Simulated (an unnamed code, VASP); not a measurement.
**TaO2: VASP beside the unnamed code**

One calculation is typed for both programs; each brings its own data sets. How far apart do they land? The cell is taken from a series of runs on this material, whose earlier steps may have relaxed, scaled, displaced or heated it; both programs get it as it stands.

Main program and level: unnamed code; plane waves, with VASP 6.6.1 beside it; PBE.

## Step 1: The starting structure

The cell holds 3 atoms: 1 Ta and 2 O. Its edges and angles: a = 2.960 Å, b = 2.960 Å, c = 20.000 Å, α = 90.0°, β = 90.0°, γ = 120.0°. Vacuum lies along c.

As a file:

```xyz
3
Lattice="2.9600 0.0000 0.0000 -1.4800 2.5634 0.0000 0.0000 0.0000 20.0000" Properties=species:S:1:pos:R:3
Ta    0.0000    1.7090   10.0000
O     1.4800    0.8545   11.2250
O     1.4800    0.8545    8.7750
```

## Step 2: VASP: single point, PBE, pair 1

With cell and atoms fixed, the geometry can't cause a difference; cores, projectors, grids and the points listed under the comparison can.

Lines of VASP's logs that name or quote its potential files are left out.

INCAR

```
SYSTEM = TaO2
PREC = Accurate
ENCUT = 520
EDIFF = 1E-06
NELM = 120
ISMEAR = 0
SIGMA = 0.1
LREAL = .FALSE.
ALGO = Normal
GGA = PE
NBANDS = 17
LASPH = .TRUE.
LORBIT = 11
LWAVE = .FALSE.
LCHARG = .FALSE.
ISIF = 2
LDIPOL = .TRUE.
IDIPOL = 3
DIPOL = 0.5 0.5 0.5
LVHAR = .TRUE.
GGA_COMPAT = .FALSE.
NELMDL = -8
KPAR = 2
```

POSCAR

```
TaO2
1.0
    2.9600000000      0.0000000000      0.0000000000
   -1.4800000000      2.5634400000      0.0000000000
    0.0000000000      0.0000000000     20.0000000000
Ta O
1 2
Direct
    0.3333330000      0.6666670000      0.5000000000
    0.6666663333      0.3333336667      0.5612500000
    0.6666663333      0.3333336667      0.4387500000
```

KPOINTS

```
Automatic mesh
0
Gamma
9 9 1
0 0 0
```

The projector-augmented-wave data sets are Ta_pv and O (PBE family, release 64).

Started as:

```console
$ mpirun -np 2 vasp_std
```

Numbers of over 12 decimals in the logs are rounded to 6 here.

Log:

```text
[banner, memory and clock lines left out]
running    2 mpi-ranks, on    1 nodes
 distrk:  each k-point on    1 cores,    2 groups
 distr:  one band on    1 cores,    1 groups

 POSCAR found type information on POSCAR TaO
 POSCAR found :  2 types and       3 ions
 LDA part: xc-table for (Slater+PW92), standard interpolation
 POSCAR, INCAR and KPOINTS ok, starting setup
 FFT: planning ... GRIDC
 FFT: planning ... GRID_SOFT
 FFT: planning ... GRID
 WAVECAR not read
 entering main loop
       N       E                     dE             d eps       ncg     rms          rms(c)
DAV:   1     0.159388655600E+03    0.15939E+03   -0.11749E+04   504   0.107E+03
DAV:   2    -0.176446043356E+02   -0.17703E+03   -0.17459E+03   532   0.265E+02
DAV:   3    -0.331376859911E+02   -0.15493E+02   -0.15390E+02   569   0.821E+01
DAV:   4    -0.333093716353E+02   -0.17169E+00   -0.17143E+00   535   0.967E+00
DAV:   5    -0.333110542301E+02   -0.16826E-02   -0.16793E-02   575   0.968E-01
DAV:   6    -0.333110870279E+02   -0.32798E-04   -0.32791E-04   560   0.131E-01
DAV:   7    -0.333110880120E+02   -0.98411E-06   -0.98360E-06   584   0.208E-02
DAV:   8    -0.333110880433E+02   -0.31293E-07   -0.31166E-07   480   0.398E-03    0.261E+01
DAV:   9    -0.290482580900E+02    0.42628E+01   -0.26232E+01   465   0.403E+01    0.110E+01
DAV:  10    -0.287202040106E+02    0.32805E+00   -0.36718E+00   423   0.143E+01    0.782E+00
DAV:  11    -0.286061556416E+02    0.11405E+00   -0.64914E-01   459   0.715E+00    0.148E+00
DAV:  12    -0.285981061866E+02    0.80495E-02   -0.36413E-02   434   0.181E+00    0.221E-01
DAV:  13    -0.285979008200E+02    0.20537E-03   -0.20801E-03   576   0.397E-01    0.932E-02
DAV:  14    -0.285978669952E+02    0.33825E-04   -0.17596E-04   521   0.103E-01    0.265E-02
DAV:  15    -0.285978679340E+02   -0.93877E-06   -0.49925E-05   524   0.511E-02    0.118E-02
DAV:  16    -0.285978930667E+02   -0.25133E-04   -0.87228E-06   510   0.240E-02    0.662E-03
DAV:  17    -0.285979820205E+02   -0.88954E-04   -0.20442E-05   457   0.180E-02    0.256E-03
DAV:  18    -0.285980204868E+02   -0.38466E-04   -0.17478E-06   456   0.585E-03    0.194E-03
DAV:  19    -0.285980349480E+02   -0.14461E-04   -0.62307E-07   432   0.333E-03    0.109E-03
DAV:  20    -0.285980486356E+02   -0.13688E-04   -0.50059E-07   357   0.257E-03    0.503E-04
DAV:  21    -0.285980524992E+02   -0.38636E-05   -0.16497E-07   373   0.130E-03    0.355E-04
DAV:  22    -0.285980551356E+02   -0.26364E-05   -0.12930E-07   354   0.133E-03    0.128E-04
DAV:  23    -0.285980566257E+02   -0.14901E-05   -0.42314E-08   350   0.665E-04    0.106E-04
DAV:  24    -0.285980571205E+02   -0.49476E-06   -0.11867E-08   318   0.436E-04
   1 F= -.28598057E+02 E0= -.28587483E+02  d E =-.211491E-01
```

Parts of OUTCAR (step 2):

```text
ion  position               nearest neighbor table
   1  0.333  0.667  0.500-   2 2.10   3 2.10   2 2.10   3 2.10   2 2.10   3 2.10
   2  0.667  0.333  0.561-   1 2.10   1 2.10   1 2.10
   3  0.667  0.333  0.439-   1 2.10   1 2.10   1 2.10

  LATTYP: Found a hexagonal cell.
 ALAT       =     2.9600000000
 C/A-ratio  =     6.7567567568

 Subroutine GETGRP returns: Found 12 space group operations
 (whereof 12 operations were pure point group operations)

The static configuration has the point symmetry D_3h.

 Found     12 irreducible k-points:

   k-points           NKPTS =     12   k-points in BZ     NKDIM =     12   number of bands    NBANDS=     17

   dimension x,y,z NGX =    24 NGY =   24 NGZ =  150
   dimension x,y,z NGXF=    48 NGYF=   48 NGZF=  300

   ENCUT  =  520.0 eV  38.22 Ry    6.18 a.u.   5.50  5.50 37.19*2*pi/ulx,y,z

   NELECT =      23.0000    total number of electrons

 k-points in reciprocal lattice and weights: Automatic mesh
   0.00000000  0.00000000  0.00000000       0.012
   0.11111111 -0.00000000  0.00000000       0.074
   0.22222222 -0.00000000  0.00000000       0.074
   0.33333333  0.00000000  0.00000000       0.074
   0.44444444 -0.00000000  0.00000000       0.074
   0.11111111  0.11111111  0.00000000       0.074
   0.22222222  0.11111111  0.00000000       0.148
   0.33333333  0.11111111  0.00000000       0.148
   0.44444444  0.11111111  0.00000000       0.074
   0.22222222  0.22222222  0.00000000       0.074
   0.33333333  0.22222222  0.00000000       0.148
   0.33333333  0.33333333  0.00000000       0.025

 dipolmoment           0.000000      0.000000     -0.000000 electrons x Angstroem

 average (electrostatic) potential at core
       1 -47.8469       2 -80.0461       3 -80.0461

 E-fermi :  -4.5278

 k-point     1 :       0.0000    0.0000    0.0000
  band No.  band energies     occupation
    ...
      7      -9.0932      2.00000
      8      -9.0931      2.00000
      9      -7.8259      2.00000
     10      -7.8259      2.00000
     11      -6.7494      2.00000
     12      -2.8180      0.00000
     13      -0.9432      0.00000
     14      -0.9017      0.00000
     15      -0.9017      0.00000
     16       0.1049      0.00000
    ...

 k-point     2 :       0.1111   -0.0000    0.0000
  band No.  band energies     occupation
    ...
      7      -9.4840      2.00000
      8      -8.8939      2.00000
      9      -8.1298      2.00000
     10      -8.0147      2.00000
     11      -6.5944      2.00000
     12      -3.1652      0.00000
     13      -0.8146      0.00000
     14      -0.6302      0.00000
     15      -0.3197      0.00000
     16      -0.1672      0.00000
    ...

 k-point     3 :       0.2222   -0.0000    0.0000
  band No.  band energies     occupation
    ...
      7      -9.7887      2.00000
      8      -8.6595      2.00000
      9      -8.4435      2.00000
     10      -8.3996      2.00000
     11      -6.5250      2.00000
     12      -4.0441      0.00000
     13      -0.4881      0.00000
     14      -0.2560      0.00000
     15      -0.1162      0.00000
     16       1.0704      0.00000
    ...

  Total        0.1573615      0.1573621     -2.2117602     -0.0000000      0.0000000      0.0000000
  in kB        1.6613615      1.6613677    -23.3509073     -0.0000000      0.0000000      0.0000000
  external PRESSURE =      -6.6760594 kB  Pullay stress =       0.0000000 kB

  energy-cutoff  :      520.00
  volume of cell :      151.76
      direct lattice vectors                 reciprocal lattice vectors
     2.960000000  0.000000000  0.000000000     0.337837838  0.195050401  0.000000000
    -1.480000000  2.563440000  0.000000000     0.000000000  0.390100802  0.000000000
     0.000000000  0.000000000 20.000000000     0.000000000  0.000000000  0.050000000

 POSITION                                       TOTAL-FORCE (eV/Angst)
 -----------------------------------------------------------------------------------
     -0.00000      1.70896     10.00000         0.000000      0.000000      0.000000
      1.48000      0.85448     11.22500        -0.000000     -0.000000     -0.881424
      1.48000      0.85448      8.77500         0.000000     -0.000000      0.881424
 -----------------------------------------------------------------------------------
    total drift:                                0.003712     -0.002348      0.000000

  FREE ENERGIE OF THE ION-ELECTRON SYSTEM (eV)
  ---------------------------------------------------
  free  energy   TOTEN  =       -28.5980571205 eV

  energy  without entropy=      -28.5769080120  energy(sigma->0) =      -28.58748257

 vacuum level on the upper side and lower side of the slab         2.542         2.542

 total charge
# of ion       s       p       d       tot
------------------------------------------
    1        0.305   6.268   2.277   8.850
    2        1.576   3.423   0.000   4.999
    3        1.576   3.423   0.000   4.999
--------------------------------------------------
tot          3.456  13.115   2.277  18.848

[... 3 further parts left out ...]
```

The run ends at a pressure of -0.67 GPa, with forces up to 0.88 eV/Å.

## Step 3: unnamed code: single point, PBE, pair 1

The unnamed code runs on its default PAW (the set named soft_2) files.

The same cell, functional, mesh and smearing now go to the unnamed code, which takes its cutoff from its data sets.

input.yaml

```yaml
crystal:
  lattice:
    - [2.96, 0.0, 0.0]
    - [-1.48, 2.56344, 0.0]
    - [0.0, 0.0, 20.0]
  atoms:
    - { symbol: Ta, position: [0.333333, 0.666667, 0.5] }
    - { symbol: O, position: [0.666667, 0.333333, 0.56125] }
    - { symbol: O, position: [0.666667, 0.333333, 0.43875] }
  periodic: [true, true, false]
kpoints:
  mp_grid: { grid: [9, 9, 1] }
hamiltonian:
  xc: pbe
scf:
  occupations: { method: gaussian, width: 0.1 }
output:
  forces: true
  stress: true
  eigenvalues: true
```

Started as:

```console
$ dft run input.yaml --threads 8 --pin off --max-ram 14336MiB --backend cpu --events-out ev --progress --plain --runs-dir out
```

Log:

```text
Warning: crystal.periodic: the lattice vector that does not repeat stood 0.000° off the slab's normal, 20.000 Å along it as the deck builds it. The run solves the slab on a vector along the normal, 28.700 Å long, with every atom where it was (on the deck's vector they left 17.55 Å outside them, and the widest stretch free of ions among them is 1.23 Å). A fractional position that the run reports is one of the run's ce [...]
Warning: the atoms were moved onto the symmetric positions of the space group found under crystal.symmetry.tolerance 1.0e-5 (fractional; no operation is sought that the atoms, as they stand in a round, miss by more than twice it, and no atom is moved by as much as it), and the run uses the moved positions. Before a round's move an operation carried an atom to 3.95e-6 Å from where it should land, the largest such dist [...]
crystal.periodic: the lattice vector that does not repeat stood 0.000° off the slab's normal, 20.000 Å along it as the deck builds it. The run solves the slab on a vector along the normal, 28.700 Å long, with every atom where it was (on the deck's vector they left 17.55 Å outside them, and the widest stretch free of ions among them is 1.23 Å). A fractional position that the run reports is one of the run's cell, which [...]
Engine: dft, aarch64-unknown-linux-gnu
Pseudopotentials: kind: paw
Pseudopotential: Ta, paw, valence charge 13, recommended cutoff 420 eV (normal), Ta.paw
Pseudopotential: O, paw, valence charge 6, recommended cutoff 420 eV (normal), O.paw
Functional definition: PBE
  parameter kappa = 0.804
  parameter beta = 0.066725
  exchange = pbe_x(kappa = kappa, mu = beta*pi^2/3)
  correlation = pbe_c(beta = beta)
Crystal: 3 atoms, lattice volume = 217.769 Å³
Basis set: ecut = 420 eV, 4163 PW (Γ), exchange–correlation on 40×40×384 points (8 copies of the dense FFT grid, shifted against one another)
Bands: 17, of which v1, the nominal top of the filled ones, is band 13 counted from 1 (12 counted from 0)
Symmetry: 12 space group operations
Space group: P-6m2 (ITA 187), of the structure as read, at distance tolerance 6.0e-5 Å
k-points: 12 of 81 (time reversal used)
Non-local potential: Ta, projectors of the file, l = 0: 3, l = 1: 2, l = 2: 2, l = 3: 1
Non-local potential: O, projectors of the file, l = 0: 2, l = 1: 2, l = 2: 1
PAW form: soft (Blöchl's): semilocal exchange-correlation on the pseudo side does not see the compensation charge
PAW one-centre angular grid: Ta, 590 points (default); XC on 64 Gauss nodes
PAW one-centre angular grid: O, 110 points (default); XC on 64 Gauss nodes
Initial density: superposition of atomic densities (neutral atoms: chi_scale 0, normalization atom), corrected by the library's trained network
Initial wavefunctions: pseudopotential atomic-orbital guess
Functional: x = pbe(κ = 0.804, μ = 0.219515), c = pbe(β = 0.066725)
SCF iter   1: F=—  HF=-11069.033605 eV  |F-HF|=—  |Δ(HF+E_count)|=         —  Δρ=2.84e-3  dr2=1.34e-2  ethr=1.77e-3  ⟨swp⟩=13.4  Hψ=1793  notcnv=0
preconditioner: auto → LDOS  [metal: Δε(μ)=0.085 eV  Ē_g=11.831 eV  σ=0.100 eV  W_gap=0.41  n_scr=16 (ndim 8)  ℏωp=10.4 eV  f_vac=0.811  D(μ)=4.18/eV (n_scr^D=16)  β→1.0]
SCF iter   2: F=—  HF=-11069.034979 eV  |F-HF|=—  |Δ(HF+E_count)|=   1.37e-3  Δρ=9.40e-4  dr2=1.36e-3  ethr=5.36e-5  ⟨swp⟩=3.5  Hψ=567  notcnv=0  defer=3
SCF iter   3: F=—  HF=-11069.035528 eV  |F-HF|=—  |Δ(HF+E_count)|=   5.49e-4  Δρ=4.91e-4  dr2=5.13e-4  ethr=5.45e-6  ⟨swp⟩=3.6  Hψ=427  notcnv=0  defer=3
SCF iter   4: F=—  HF=-11069.035571 eV  |F-HF|=—  |Δ(HF+E_count)|=   4.27e-5  Δρ=1.67e-4  dr2=5.61e-5  ethr=2.05e-6  ⟨swp⟩=3.3  Hψ=357  notcnv=0  defer=3
SCF iter   5: F=—  HF=-11069.035663 eV  |F-HF|=—  |Δ(HF+E_count)|=   9.23e-5  Δρ=4.62e-5  dr2=3.32e-6  ethr=2.24e-7  ⟨swp⟩=3.3  Hψ=454  notcnv=0  defer=3
SCF iter   6: F=—  HF=-11069.035668 eV  |F-HF|=—  |Δ(HF+E_count)|=   4.92e-6  Δρ=2.27e-5  dr2=8.88e-7  ethr=1.33e-8  ⟨swp⟩=3.6  Hψ=434  notcnv=0  defer=3
SCF iter   7: F=—  HF=-11069.035670 eV  |F-HF|=—  |Δ(HF+E_count)|=   2.10e-6  Δρ=8.58e-6  dr2=1.11e-7  ethr=3.55e-9  ⟨swp⟩=3.2  Hψ=366  notcnv=0  defer=3
SCF iter   8: F=-11069.035671 eV  HF=-11069.035671 eV  |F-HF|=1.98e-7  |Δ(HF+E_count)|=   3.78e-7  Δρ=4.30e-6  dr2=2.39e-8  ethr=4.00e-10  ⟨swp⟩=13.3  Hψ=1380  notcnv=0
SCF 1 converged in 8 iterations: F = -11069.035671 eV  dr2 = 2.39e-8
  greatest PAW one-centre occupation: 0.999 electrons in one spin orbital (limit 2), on the Ta atom at site 0 (counted from 0), in its partial waves of l = 0
SCF converged after 8 iterations
Free energy (F): -11069.035671 eV
Harris-Foulkes:  -11069.035671 eV  (|F-HF|=1.98e-7)
Internal energy: -11069.014396 eV  (E = F + TS)
E sigma→0 (E₀):  -11069.025033 eV
Entropy (-TS):   -0.021275 eV (-7.092 meV/atom)
Fermi energy:    -7.032635 eV
--- Per-component energies (eV) ---
  E_band       = -646.595552
  E_kinetic    = 713.557789
  E_local      = -46407.215873  (includes V_loc(G=0)·N_el)
  E_nonlocal   = 109.764400
  E_hartree    = 22756.153872
  E_xc         = -365.258520
  E_vxc        = -391.276162  (∫ρ·V_xc dr)
  E_paw        = -8712.126638  (= ΣΔE_a)
  E_vpaw       = -183.739228  (= ΣTr[D̂ρ^β])
  E_aug_tail   = 0.005130  (compensation charges beyond the density's cutoff)
  E_ewald      = 20836.105445
  E_smearing   = -0.021275  (= −TS)
  E_closure    = 0.000000  (closes the sum)
  Σ components = -11069.035671   (vs F -11069.035671, Δ=0.00e0)
--- Forces (eV/Å), atoms counted from 1 ---
  atom   1  Ta     0.00000000     0.00000000     0.00000000
  atom   2  O      0.00000000     0.00000000    -0.96335006
  atom   3  O      0.00000000     0.00000000     0.96335006
  max |Σ_I F_I| component: 7.59e-16 eV/Å
--- 2D stress c σ (N/m, compression-positive) ---
       -0.113634       0.000000       0.000000
       -0.000000      -0.113634       0.000000
        0.000000       0.000000       0.000000
  P = ½ c Tr σ = -0.1136 N/m
--- Band table (eV; the first three rows and the last of 12) ---
  k-point 0: bands = [... 9 lower, -10.3396, -10.3396, -9.2807, -5.3309, -3.4511, -3.4086, -3.4086, -2.3905]
  k-point 1: bands = [... 9 lower, -10.6445, -10.5282, -9.1266, -5.6784, -3.3201, -3.1349, -2.8323, -2.6657]
  k-point 2: bands = [... 9 lower, -10.9573, -10.9144, -9.0598, -6.5537, -2.9896, -2.7562, -2.6181, -1.4264]
  k-point 11: bands = [... 9 lower, -11.3784, -10.2381, -9.5094, -6.9378, -4.0152, -1.2398, -0.6960, -0.3698]
```

The job ended after 0.91 s (8 threads of Arm Neoverse V2, shared host; peak memory 0.49 GiB).

## Step 4: Side by side

Known differences besides the potentials themselves: the unnamed code cuts the interaction across the vacuum, VASP repeats the sheet with a dipole correction (LDIPOL); the data sets hold 25 valence electrons in the unnamed code (on its default PAW (the set named soft_2) files) and 23 in VASP; the cutoff is 420 eV in the unnamed code and 520 eV in VASP. Total energies have different zeros and are not compared.

Forces (eV/Å; atoms numbered as in POSCAR):

```csv
atom,"unnamed code x, y, z","VASP x, y, z"
Ta1,"0.000, 0.000, 0.000","0.000, 0.000, 0.000"
O2,"0.000, 0.000, -0.963","0.000, 0.000, -0.881"
O3,"0.000, 0.000, 0.963","0.000, 0.000, 0.881"
```

The forces differ by 39 meV/Å r.m.s., which is 9.3 % of the r.m.s. force of 0.416 eV/Å (both taken over all components). Where the cell holds vacuum, a pressure given here is an average over it and none of the material.

## Step 5: Other set-ups

Further runs change the set-up of one program: the unnamed code's method, potentials or start, or VASP's data sets, cutoff or form of LDA. The table gives that difference for each run.

```csv
run,r.m.s. force difference (meV/Å)
as above,39
VASP with the data sets Ta_sv_GW and O,18
```

## Step 6: unnamed code: single point, PBE, pair 2

A single point takes one fixed geometry, so differences don't come from the geometry; what else differs is listed under the comparison.

The cell is taken from a series of runs on this material, whose earlier steps may have relaxed, scaled, displaced or heated it; both programs get it as it stands.

input.yaml

```yaml
crystal:
  lattice:
    - [2.9759263965, 0.0, 0.0]
    - [-1.4879631983, 2.5772278592, 0.0]
    - [0.0, 0.0, 28.7]
  atoms:
    - { symbol: Ta, position: [0.3319610414, 0.6639220828, 0.3484320557] }
    - { symbol: O, position: [0.6744269429, 0.3488538857, 0.3895865117] }
    - { symbol: O, position: [0.6744269429, 0.3488538857, 0.3072775997] }
  periodic: [true, true, false]
kpoints:
  mp_grid: { grid: [18, 18, 1] }
hamiltonian:
  xc: pbe
scf:
  occupations: { method: methfessel_paxton, width: 0.15 }
output:
  forces: true
  stress: true
  eigenvalues: true
```

Log:

```text
[...]
Crystal: 3 atoms, lattice volume = 220.119 Å³
Basis set: ecut = 420 eV, 4187 PW (Γ), exchange–correlation on 40×40×384 points (8 copies of the dense FFT grid, shifted against one another)
Bands: 17, of which v1, the nominal top of the filled ones, is band 13 counted from 1 (12 counted from 0)
Symmetry: 4 space group operations
[...]
k-points: 91 of 324 (time reversal used)
[...]
--- Band table (eV; the first three rows and the last of 91) ---
  k-point 0: bands = [... 9 lower, -10.6256, -10.1843, -9.0325, -4.9739, -3.4647, -3.1119, -2.7025, -2.5635]
  k-point 1: bands = [... 9 lower, -10.6704, -10.2697, -8.9867, -5.0072, -3.3805, -3.0923, -2.6389, -2.6153]
  k-point 2: bands = [... 9 lower, -10.7960, -10.4804, -8.8985, -5.2186, -3.0290, -2.9742, -2.7801, -2.4269]
  k-point 90: bands = [... 9 lower, -10.5852, -10.5644, -8.9559, -7.2092, -3.1699, -1.4852, -1.1100, -0.2233]
[key lines of the parts left out:]
SCF converged after 6 iterations
Free energy (F): -11069.083021 eV
Fermi energy:    -6.788067 eV
P = ½ c Tr σ = 0.0619 N/m
```

Elapsed: 3.9 s, on 8 threads of Arm Neoverse V2, shared host; peak memory 0.68 GiB.

[end of part 1 of 2]

[Lines on the potential files, build, host, timing and source positions are cut from VASP's logs without a mark.]

[Logs are printed without paths, hosts, clocks, repeated set-up lines and the standing remarks that a program may print on its own settings, such as how far it seeks lower states.]

[Hosts, paths, dates, database ids (printed as entryN), source tags and the programs' standing remarks are cut or masked in the printed files.]

[VASP runs that did not converge can be left out without a line of their own.]
